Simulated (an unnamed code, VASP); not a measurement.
# AlMoCl3F2: VASP beside the unnamed code, part 2 of 2

Wanted: the spread between two codes on one cell, functional and k mesh. The two relaxations start from unlike cells of this crystal (the structure described is the unnamed code's start), so only their ends are compared.

VASP 6.6.1 and the unnamed code.

So far: The starting structure; the unnamed code: relaxation of cell and atoms, PBEsol.

## (3) VASP: relaxation of cell and atoms, PBEsol

Level of this step: PBEsol, no spin polarisation; plane waves and PAW (Mo_sv, Cl, Al, F) (VASP).

Its own start cell and the same functional, mesh and smearing now go to VASP, with its own data sets.

Lines of VASP's logs that name or quote its potential files are left out.

The input, INCAR:

```
SYSTEM = AlMoCl3F2
PREC = Accurate
ENCUT = 600
EDIFF = 1E-07
NELM = 120
ISMEAR = -1
SIGMA = 0.05
LREAL = .FALSE.
ALGO = Normal
GGA = PS
NBANDS = 33
LASPH = .TRUE.
LORBIT = 11
LWAVE = .FALSE.
LCHARG = .FALSE.
ISIF = 3
IBRION = 2
NSW = 80
EDIFFG = -0.005
GGA_COMPAT = .FALSE.
NELMIN = 4
KPAR = 2
```

The input, POSCAR:

```
AlMoCl3F2
1.0
   -2.1395450697      3.8016579025      3.8583098364
    2.1395450697     -3.8016579025      3.8583098364
    2.1395450697      3.8016579025     -3.8583098364
Mo Cl Al F
1 3 1 2
Direct
    0.0000000000      0.0000000000      0.0000000000
    0.5000000000      0.0000000000      0.5000000000
    0.1839726878      0.5000000000      0.6839726878
    0.8160273122      0.5000000000      0.3160273122
    0.5000000000      0.5000000000      0.0000000000
    0.7315364726      0.7315364726      0.0000000000
    0.2684635274      0.2684635274      0.0000000000
```

The input, KPOINTS:

```
Automatic mesh
0
Gamma
7 7 7
0 0 0
```

The projector-augmented-wave data sets are Mo_sv, Cl, Al and F (PBE family, release 64).

On the command line:

```
mpirun -np 2 vasp_std
```

Numbers of over 12 decimals in the logs are rounded to 6 here.

What it wrote:

```text
[banner, memory and clock lines left out]
running    2 mpi-ranks, on    1 nodes
 distrk:  each k-point on    1 cores,    2 groups
 distr:  one band on    1 cores,    1 groups

 POSCAR found type information on POSCAR MoClAlF
 POSCAR found :  4 types and       7 ions
|                                                                             |
|               ----> ADVICE to this user running VASP <----                  |
|                                                                             |
|     You enforced a specific xc type in the INCAR file but a different       |
|     [... a line on the potential file left out ...]
|     I HOPE YOU KNOW WHAT YOU ARE DOING!                                     |
|                                                                             |

 LDA part: xc-table for (Slater+PW92), standard interpolation
 POSCAR, INCAR and KPOINTS ok, starting setup
 FFT: planning ... GRIDC
 FFT: planning ... GRID_SOFT
 FFT: planning ... GRID
 WAVECAR not read
 entering main loop
       N       E                     dE             d eps       ncg     rms          rms(c)
DAV:   1     0.446361626642E+03    0.44636E+03   -0.28713E+04  4248   0.163E+03
DAV:   2    -0.915172750991E+01   -0.45551E+03   -0.44680E+03  5363   0.369E+02
DAV:   3    -0.366753221848E+02   -0.27524E+02   -0.27283E+02  5302   0.924E+01
DAV:   4    -0.370675961495E+02   -0.39227E+00   -0.39162E+00  5103   0.119E+01
DAV:   5    -0.370749253404E+02   -0.73292E-02   -0.73256E-02  5268   0.160E+00    0.170E+01
DAV:   6    -0.353218225247E+02    0.17531E+01   -0.87233E+00  4560   0.181E+01    0.927E+00
DAV:   7    -0.352707534312E+02    0.51069E-01   -0.51106E-01  4852   0.439E+00    0.534E+00
DAV:   8    -0.352602916067E+02    0.10462E-01   -0.92180E-02  5291   0.197E+00    0.634E-01
DAV:   9    -0.352593810133E+02    0.91059E-03   -0.75402E-03  5428   0.618E-01    0.258E-01
DAV:  10    -0.352596204535E+02   -0.23944E-03   -0.33433E-03  5023   0.313E-01    0.122E-01
DAV:  11    -0.352596792130E+02   -0.58760E-04   -0.22705E-04  5238   0.101E-01    0.797E-02
DAV:  12    -0.352597240601E+02   -0.44847E-04   -0.87086E-05  4932   0.542E-02    0.279E-02
DAV:  13    -0.352597464403E+02   -0.22380E-04   -0.25069E-05  5125   0.268E-02    0.693E-03
DAV:  14    -0.352597483415E+02   -0.19012E-05   -0.18477E-06  5151   0.810E-03    0.528E-03
DAV:  15    -0.352597487846E+02   -0.44316E-06   -0.13004E-06  5076   0.673E-03    0.145E-03
DAV:  16    -0.352597487961E+02   -0.11472E-07   -0.66388E-08  3668   0.163E-03
   1 F= -.35259749E+02 E0= -.35235881E+02  d E =-.352597E+02
 curvature:   0.00 expect dE= 0.000E+00 dE for cont linesearch  0.000E+00
 trial: gam= 0.00000 g(F)=  0.328E-06 g(S)=  0.455E-04 ort = 0.000E+00 (trialstep = 0.100E+01)
 search vector abs. value=  0.458E-04
 bond charge predicted
       N       E                     dE             d eps       ncg     rms          rms(c)
DAV:   1    -0.352599490855E+02   -0.20030E-03   -0.75623E-03  4274   0.558E-01    0.987E-02
DAV:   2    -0.352598007093E+02    0.14838E-03   -0.38115E-04  4300   0.121E-01    0.434E-02
DAV:   3    -0.352597639543E+02    0.36755E-04   -0.64818E-05  5047   0.505E-02    0.152E-02
DAV:   4    -0.352597621962E+02    0.17581E-05   -0.11662E-05  4972   0.208E-02    0.804E-03
DAV:   5    -0.352597627767E+02   -0.58052E-06   -0.10824E-06  5472   0.681E-03    0.289E-03
DAV:   6    -0.352597631323E+02   -0.35561E-06   -0.17587E-07  3212   0.279E-03    0.736E-04
DAV:   7    -0.352597631557E+02   -0.23407E-07   -0.65017E-08  2352   0.172E-03
   2 F= -.35259763E+02 E0= -.35235884E+02  d E =-.143596E-04
 trial-energy change:   -0.000014  1 .order   -0.000015   -0.000046    0.000016
 step:   0.7303(harm=  0.7390)  dis= 0.00006  next Energy=   -35.259765 (dE=-0.165E-04)
 reached required accuracy - stopping structural energy minimisation
```

Parts of OUTCAR (step 3):

```text
ion  position               nearest neighbor table
   1  0.000  0.000  0.000-   6 2.07   7 2.07   3 2.56   4 2.56   3 2.56   4 2.56
   2  0.500  0.000  0.500-   5 2.14   5 2.14
   3  0.184  0.500  0.684-   5 2.40   1 2.56   1 2.56
   4  0.816  0.500  0.316-   5 2.40   1 2.56   1 2.56
   5  0.500  0.500  0.000-   6 1.79   7 1.79   2 2.14   2 2.14   4 2.40   3 2.40
   6  0.732  0.732  0.000-   5 1.79   1 2.07
   7  0.268  0.268  0.000-   5 1.79   1 2.07

  LATTYP: Found a body centered orthorhombic cell.
 ALAT       =     4.2790901394
 B/A-ratio  =     1.7768533864
 C/A-ratio  =     1.8033318816

 Subroutine GETGRP returns: Found  8 space group operations
 (whereof  8 operations were pure point group operations)

The static configuration has the point symmetry D_2h.

 Found     64 irreducible k-points:

   k-points           NKPTS =     64   k-points in BZ     NKDIM =     64   number of bands    NBANDS=     33

   dimension x,y,z NGX =    48 NGY =   48 NGZ =   48
   dimension x,y,z NGXF=    96 NGYF=   96 NGZF=   96

   ENCUT  =  600.0 eV  44.10 Ry    6.64 a.u.  11.63 11.63 11.63*2*pi/ulx,y,z

   NELECT =      52.0000    total number of electrons

 k-points in reciprocal lattice and weights: Automatic mesh
   0.00000000  0.00000000  0.00000000       0.003
   0.14285714  0.00000000 -0.00000000       0.012
   0.28571429  0.00000000  0.00000000       0.012
   0.42857143 -0.00000000  0.00000000       0.012
  -0.00000000  0.14285714  0.00000000       0.012
   0.14285714  0.14285714 -0.00000000       0.023
   0.28571429  0.14285714  0.00000000       0.023
   0.42857143  0.14285714  0.00000000       0.023
  -0.42857143  0.14285714 -0.00000000       0.023
[...]
0.42857143 -0.42857143  0.42857143       0.006
  -0.42857143 -0.42857143  0.42857143       0.006

 average (electrostatic) potential at core
       1 -76.6898       2 -92.4081       3 -92.5065       4 -92.5065       5 -76.9601
       6 -76.5767       7 -76.5767

 E-fermi :   5.2774

 k-point     1 :       0.0000    0.0000    0.0000
  band No.  band energies     occupation
    ...
     22       0.5835      2.00000
     23       0.9819      2.00000
     24       1.5724      2.00000
     25       4.4832      2.00000
     26       4.9550      1.99683
     27       5.4728      0.03934
     28       6.9132      0.00000
     29       6.9688      0.00000
     30       7.4076      0.00000
     31       8.8510      0.00000
    ...

 k-point     2 :       0.1429    0.0000   -0.0000
  band No.  band energies     occupation
    ...
     22       0.5054      2.00000
     23       0.9662      2.00000
     24       1.4319      2.00000
     25       4.5530      2.00000
     26       4.9644      1.99618
     27       5.4898      0.02815
     28       7.0274      0.00000
     29       7.1189      0.00000
     30       7.3755      0.00000
     31       8.8708      0.00000
    ...

 k-point     3 :       0.2857    0.0000    0.0000
  band No.  band energies     occupation
    ...
     22       0.3459      2.00000
     23       0.9195      2.00000
     24       1.1066      2.00000
     25       4.7110      1.99998
     26       4.9853      1.99420
     27       5.5264      0.01365
     28       7.1712      0.00000
     29       7.2956      0.00000
     30       7.5709      0.00000
     31       8.9611      0.00000
    ...

  Total        0.0073569      0.0049649      0.0295761      0.0000000      0.0000000      0.0000000
  in kB        0.0939437      0.0633996      0.3776724      0.0000000      0.0000000      0.0000000
  external PRESSURE =       0.1783385 kB  Pullay stress =       0.0000000 kB

  energy-cutoff  :      600.00
  volume of cell :      125.47
      direct lattice vectors                 reciprocal lattice vectors
    -2.139596666  3.801799574  3.856156625     0.000000000  0.131516665  0.129662783
     2.139596666 -3.801799574  3.856156625     0.233688904  0.000000000  0.129662783
     2.139596666  3.801799574 -3.856156625     0.233688904  0.131516665  0.000000000

 POSITION                                       TOTAL-FORCE (eV/Angst)
 -----------------------------------------------------------------------------------
      0.00000      7.60360      0.00000        -0.000000      0.000000     -0.000000
      0.00000      3.80180      0.00000        -0.000000      0.000000     -0.000000
      2.13960      1.39884      0.00000        -0.000000     -0.000366     -0.000000
      0.00000      2.40296      3.85616         0.000000      0.000366     -0.000000
      2.13960      3.80180      0.00000        -0.000000      0.000000     -0.000000
      0.00000      0.00000      5.64193        -0.000000      0.000000     -0.000264
      2.13960      3.80180     -1.78577         0.000000      0.000000      0.000264
 -----------------------------------------------------------------------------------
    total drift:                               -0.000000     -0.000000      0.000000

  FREE ENERGIE OF THE ION-ELECTRON SYSTEM (eV)
  ---------------------------------------------------
  free  energy   TOTEN  =       -35.2597631557 eV

  energy  without entropy=      -35.2120039177  energy(sigma->0) =      -35.23588354

 reached required accuracy - stopping structural energy minimisation

 total charge
# of ion       s       p       d       tot
------------------------------------------
    1        2.182   6.082   3.883  12.148
    2        1.578   3.658   0.000   5.236
    3        1.582   3.492   0.000   5.074
    4        1.582   3.492   0.000   5.074
    5        0.314   0.370   0.000   0.684
    6        1.727   4.398   0.000   6.124
    7        1.727   4.398   0.000   6.124
--------------------------------------------------
tot         10.691  25.890   3.883  40.464

[... 3 further parts left out ...]
```

CONTCAR:

```
AlMoCl3F2
   1.00000000000000
    -2.1395966663554686    3.8017995741158179    3.8561566253827118
     2.1395966663554686   -3.8017995741158179    3.8561566253827118
     2.1395966663554686    3.8017995741158179   -3.8561566253827118
  Mo              Cl              Al              F
     1     3     1     2
Direct
     1.0000000000000000    0.0000000000000000    1.0000000000000000
     0.5000000000000000    0.0000000000000000    0.5000000000000000
     0.1839705871390720    0.5000000000000000    0.6839705871390720
     0.8160294128609280    0.5000000000000000    0.3160294128609279
     0.5000000000000000    0.5000000000000000    1.0000000000000000
     0.7315478108047225    0.7315478108047225    0.0000000000000000
     0.2684521891952774    0.2684521891952774    1.0000000000000000
```

This run has no spin polarisation, so a moment on Mo, if there is one, isn't seen. The PAW data sets were made with PBE, which is usual practice but a small mismatch for other functionals. The run keeps the 8 symmetry operations of its start, so it cannot find a distortion of lower symmetry.

## (4) Differences

Known differences besides the potentials themselves: the cutoff is 420 eV in the unnamed code and 600 eV in VASP; the unnamed code makes its cores anew for this functional, VASP keeps those of its PBE data sets; the unnamed code adds a Pulay correction to the stress that steers its cell, VASP none. Total energies have different zeros and are not compared.

The two programs side by side:

```tsv
quantity	unnamed code	VASP	difference
volume (Å³)	125.52	125.47	+0.04 %
edge a after relaxation, in the typed setting (Å)	5.824	5.822	+0.02 %
```

## (5) Results

```
difference in volume (relaxation of cell and atoms, PBEsol) : 0.044 %
```

**Reading.** The difference in volume is 0.044 % (relaxation of cell and atoms, PBEsol), within the 1.2 % picked in this series as the mark of a large difference, as far as the stopping tolerances let one tell. Such differences can come from data sets, numerical settings and the points named under the comparisons, not from the functional's error against experiment.

[Lines on the potential files, build, host, timing and source positions are cut from VASP's logs without a mark.]

[Logs are printed without paths, hosts, clocks, repeated set-up lines and the standing remarks that a program may print on its own settings, such as how far it seeks lower states.]

[Hosts, paths, dates, database ids (printed as entryN), source tags and the programs' standing remarks are cut or masked in the printed files.]

[VASP runs that did not converge can be left out without a line of their own.]
